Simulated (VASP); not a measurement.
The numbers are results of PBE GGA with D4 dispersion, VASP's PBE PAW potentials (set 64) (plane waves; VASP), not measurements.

A VASP calculation is set up with these files.

### POSCAR
```
CrO2
1.0
  4.4104295196   0.0000000000   0.0000000000
  0.0000000000   4.4104295196   0.0000000000
  0.0000000000   0.0000000000   2.9111754288
Cr O
2 4
Cartesian
  0.0000000000   0.0000000000   0.0000000000
  2.2052147598   2.2052147598   1.4555877144
  1.3371541192   1.3371541192   0.0000000000
  3.5423688790   0.8680606406   1.4555877144
  0.8680606406   3.5423688790   1.4555877144
  3.0732754004   3.0732754004   0.0000000000
```

INCAR:
```
! general
SYSTEM  = CrO2
PREC    = Accurate
ENCUT   = 520
LREAL   = .FALSE.
LASPH   = .TRUE.
ICHARG  = 11

! electronic loop
EDIFF   = 1E-7
NELM    = 100
ALGO    = Normal
LMAXMIX = 4

! smearing
ISMEAR  = 0
SIGMA   = 0.05

! functional
GGA     = PE
IVDW    = 13

! spin
ISPIN   = 2
MAGMOM  = 2*2.1 4*-0.1

! output
LWAVE   = .FALSE.
LCHARG  = .FALSE.
LORBIT  = 11
```

File KPOINTS:
```
k-points along high-symmetry lines
10
Line-mode
Reciprocal
  0.000000   0.000000   0.000000 ! GAMMA
  0.000000   0.500000   0.000000 ! X

  0.000000   0.500000   0.000000 ! X
  0.500000   0.500000   0.000000 ! M

  0.500000   0.500000   0.000000 ! M
  0.000000   0.000000   0.000000 ! GAMMA

  0.000000   0.000000   0.000000 ! GAMMA
  0.000000   0.000000   0.500000 ! Z

  0.000000   0.000000   0.500000 ! Z
  0.000000   0.500000   0.500000 ! R

  0.000000   0.500000   0.500000 ! R
  0.500000   0.500000   0.500000 ! A

  0.500000   0.500000   0.500000 ! A
  0.000000   0.000000   0.500000 ! Z

  0.000000   0.500000   0.000000 ! X
  0.000000   0.500000   0.500000 ! R

  0.500000   0.500000   0.000000 ! M
  0.500000   0.500000   0.500000 ! A
```

POTCAR, in this order: Cr_pv O (PBE.64 set). Program: vasp_std. Read from the step before: CHGCAR.

Output

### OSZICAR
```
       N       E                     dE             d eps       ncg     rms          rms(c)
DAV:   1     0.544110643790E+03    0.54411E+03   -0.27628E+04 10800   0.181E+03
DAV:   2     0.466072098647E+00   -0.54364E+03   -0.51463E+03 11884   0.514E+02
DAV:   3    -0.487316814587E+02   -0.49198E+02   -0.46382E+02 14184   0.151E+02
DAV:   4    -0.500946820542E+02   -0.13630E+01   -0.13338E+01 12570   0.250E+01
DAV:   5    -0.501501788526E+02   -0.55497E-01   -0.55388E-01 15910   0.398E+00
DAV:   6    -0.501510665237E+02   -0.88767E-03   -0.88735E-03 13056   0.441E-01
DAV:   7    -0.501510966002E+02   -0.30077E-04   -0.30076E-04 16178   0.594E-02
DAV:   8    -0.501510969503E+02   -0.35010E-06   -0.35043E-06 12006   0.604E-03
DAV:   9    -0.501510969622E+02   -0.11843E-07   -0.11956E-07  8288   0.928E-04
   1 F= -.51949513E+02 E0= -.51948361E+02  d E =-.230307E-02  mag=     4.0001
```

File OUTCAR:
```



 magnetization (x)

# of ion       s       p       d       tot
------------------------------------------
    1        0.026   0.028   2.058   2.113
    2        0.026   0.028   2.058   2.113
    3       -0.003  -0.079   0.000  -0.082
    4       -0.003  -0.079   0.000  -0.082
    5       -0.003  -0.079   0.000  -0.082
    6       -0.003  -0.079   0.000  -0.082
--------------------------------------------------
tot          0.040  -0.259   4.116   3.897
```
(Selected blocks of OUTCAR.)

File OUTCAR:
```
 val. band max:        5.7049254653   @ k =   0.5000   0.5000   0.3889

 cond. band min:       5.7239035293   @ k =   0.5000   0.5000   0.3889



 spin component 1

 k-point     1 :       0.0000    0.0000    0.0000
  band No.  band energies     occupation
      1     -39.1662      1.00000
      2     -39.1662      1.00000
      3     -39.0362      1.00000
      4     -39.0362      1.00000
      5     -38.9599      1.00000
      6     -38.9453      1.00000
      7     -14.0817      1.00000
      8     -12.3583      1.00000
      9     -11.8838      1.00000
     10     -11.8838      1.00000
     11      -1.9141      1.00000
     12      -1.2588      1.00000
     13      -0.7512      1.00000
     14       0.3789      1.00000
     15       0.3789      1.00000
     16       1.8799      1.00000
     17       1.8799      1.00000
     18       2.2893      1.00000
     19       4.0758      1.00000
     20       4.1570      1.00000
     21       4.4565      1.00000
     22       4.5393      1.00000
     23       4.5393      1.00000
     24       4.6167      1.00000
     25       4.6167      1.00000
     26       4.6468      1.00000
     27       5.1670      1.00000
     28       6.9181      0.00000
     29       6.9826      0.00000
     30       9.6118      0.00000

 k-point     2 :       0.0000    0.0556    0.0000
  band No.  band energies     occupation
      1     -39.1661      1.00000
      2     -39.1661      1.00000
      3     -39.0364      1.00000
      4     -39.0364      1.00000
      5     -38.9598      1.00000
      6     -38.9454      1.00000
      7     -14.0694      1.00000
      8     -12.3650      1.00000
      9     -11.8947      1.00000
     10     -11.8861      1.00000
     11      -1.8893      1.00000
     12      -1.2466      1.00000
     13      -0.7297      1.00000
     14       0.3807      1.00000
     15       0.3826      1.00000
     16       1.8462      1.00000
     17       1.8670      1.00000
...
```

The density is held fixed in this step, so its total energy and stress have no physical meaning.

The compound is ferromagnetic CrO2 in the rutile structure. It was relaxed first. It is a metal at this level: the printed "val. band max" and "cond. band min" are only the highest filled and lowest empty levels among the sampled k-points, and the small distance between them is no band gap.
